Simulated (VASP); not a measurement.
A VASP calculation is set up with these files.

KPOINTS:
```
Automatic mesh
0
Monkhorst-Pack
5 4 2
0 0 0
```

File POSCAR:
```
Sn
1
    0.0000000000     3.3093900000     3.3093900000
    3.3093900000     0.0000000000     3.3093900000
    3.3093900000     3.3093900000     0.0000000000
Sn
2
Direct
  0.0000000000   0.0000000000   0.0000000000
  0.2500000000   0.2500000000   0.2500000000
```

INCAR:
```
SYSTEM = Sn
PREC = Accurate
ENCUT = 400
EDIFF = 1E-6
NELM = 100
ALGO = Normal
LREAL = .FALSE.
LASPH = .TRUE.
ISMEAR = 0
SIGMA = 0.05
GGA = PE
LMAXMIX = 4
LWAVE = .FALSE.
LCHARG = .FALSE.
ISIF = 2
```

POTCAR, in this order: Sn_d (PBE.64 set). Program: vasp_std.

The resulting files:

standard output:
```
 POSCAR found type information on POSCAR Sn
 POSCAR found :  1 types and       2 ions
 Reading from existing POTCAR
 Reading from existing POTCAR
 LDA part: xc-table for (Slater+PW92), standard interpolation

 -----------------------------------------------------------------------------
|                                                                             |
|           W    W    AA    RRRRR   N    N  II  N    N   GGGG   !!!           |
|           W    W   A  A   R    R  NN   N  II  NN   N  G    G  !!!           |
|           W    W  A    A  R    R  N N  N  II  N N  N  G       !!!           |
|           W WW W  AAAAAA  RRRRR   N  N N  II  N  N N  G  GGG   !            |
|           WW  WW  A    A  R   R   N   NN  II  N   NN  G    G                |
|           W    W  A    A  R    R  N    N  II  N    N   GGGG   !!!           |
|                                                                             |
|     Your reciprocal lattice and k-lattice belong to different lattice       |
|     classes:                                                                |
|                                                                             |
|        The reciprocal lattice is body-centered cubic,                       |
|        whereas your k-lattice is triclinic.                                 |
|                                                                             |
|     Results are often still useful ...                                      |
|                                                                             |
 -----------------------------------------------------------------------------

 POSCAR, INCAR and KPOINTS ok, starting setup
 WAVECAR not read
 entering main loop
       N       E                     dE             d eps       ncg     rms          rms(c)
DAV:   1     0.190676287197E+03    0.19068E+03   -0.13230E+04   720   0.187E+03
DAV:   2     0.996052391979E+01   -0.18072E+03   -0.17839E+03   722   0.396E+02
DAV:   3    -0.744682882829E+01   -0.17407E+02   -0.17304E+02   806   0.137E+02
DAV:   4    -0.801476429098E+01   -0.56794E+00   -0.56717E+00   828   0.271E+01
DAV:   5    -0.803520414794E+01   -0.20440E-01   -0.20440E-01   966   0.461E+00    0.294E+00
DAV:   6    -0.800542027419E+01    0.29784E-01   -0.27013E-02   922   0.243E+00    0.172E+00
DAV:   7    -0.799087492541E+01    0.14545E-01   -0.39758E-02   778   0.245E+00    0.163E-01
DAV:   8    -0.799216151678E+01   -0.12866E-02   -0.49351E-03   794   0.931E-01    0.572E-02
DAV:   9    -0.799251265557E+01   -0.35114E-03   -0.51894E-04   876   0.146E-01    0.136E-02
DAV:  10    -0.799252457910E+01   -0.11924E-04   -0.29401E-05   880   0.561E-02    0.556E-03
DAV:  11    -0.799252876830E+01   -0.41892E-05   -0.65733E-06   580   0.150E-02    0.117E-03
DAV:  12    -0.799252884070E+01   -0.72404E-07   -0.12901E-07   460   0.506E-03
   1 F= -.79925288E+01 E0= -.79925288E+01  d E =-.586305E-15
```

### OUTCAR
```
------------------------ aborting loop because EDIFF is reached ----------------------------------------
  FORCE on cell =-STRESS in cart. coord.  units (eV):
  Direction    XX          YY          ZZ          XY          YZ          ZX
  --------------------------------------------------------------------------------------
  Total       -0.1430159     -0.1430159     -0.1430159     -0.0000000     -0.0000000      0.0000000
  in kB       -3.1609750     -3.1609750     -3.1609750     -0.0000000     -0.0000000      0.0000000
  external PRESSURE =      -3.1609750 kB  Pullay stress =       0.0000000 kB
  volume of cell :       72.49
      direct lattice vectors                 reciprocal lattice vectors
     0.000000000  3.309390000  3.309390000    -0.151085245  0.151085245  0.151085245
     3.309390000  0.000000000  3.309390000     0.151085245 -0.151085245  0.151085245
     3.309390000  3.309390000  0.000000000     0.151085245  0.151085245 -0.151085245
 POSITION                                       TOTAL-FORCE (eV/Angst)
 -----------------------------------------------------------------------------------
      0.00000      0.00000      0.00000         0.000000      0.000000      0.000000
      1.65470      1.65470      1.65470        -0.000000     -0.000000     -0.000000
 -----------------------------------------------------------------------------------
    total drift:                               -0.000000      0.000000      0.000000
  FREE ENERGIE OF THE ION-ELECTRON SYSTEM (eV)
  ---------------------------------------------------
  free  energy   TOTEN  =        -7.9925288407 eV

  energy  without entropy=       -7.9925288407  energy(sigma->0) =       -7.99252884
```
(Selected blocks of OUTCAR.)

Problem. Read input and log: which fault does this run have?
A. the mesh has unequal divisions along equivalent axes and breaks the lattice's symmetry
B. molecular dynamics (IBRION = 0) was asked for without POTIM
C. LDAUL, LDAUU and LDAUJ hold more entries than there are species
D. the Γ-only program was given a k-mesh

Solution. A, the mesh has unequal divisions along equivalent axes and breaks the lattice's symmetry. The run ends without an error. Against the sound run, the energy per atom (σ→0) decreases by 0.188 eV/atom; the pressure drops by 1.04 GPa; the band gap read from the mesh points increases by 1.65 eV. That gap is false: the uneven mesh misses Γ, where the valence and conduction bands of grey tin touch, and the sound run has no gap.

To mend it, correct KPOINTS.
KPOINTS:
```
Automatic mesh
0
Gamma
5 5 5
0 0 0
```
The mended run (PBE GGA, plane waves, VASP's PBE PAW potentials (set 64)) converges, and its OSZICAR ends with
```
   1 F= -.76172313E+01 E0= -.76165123E+01  d E =-.143810E-02
```

The compound is Sn in the diamond structure, grey tin, stable below 13 °C. The cell was not relaxed at this level.
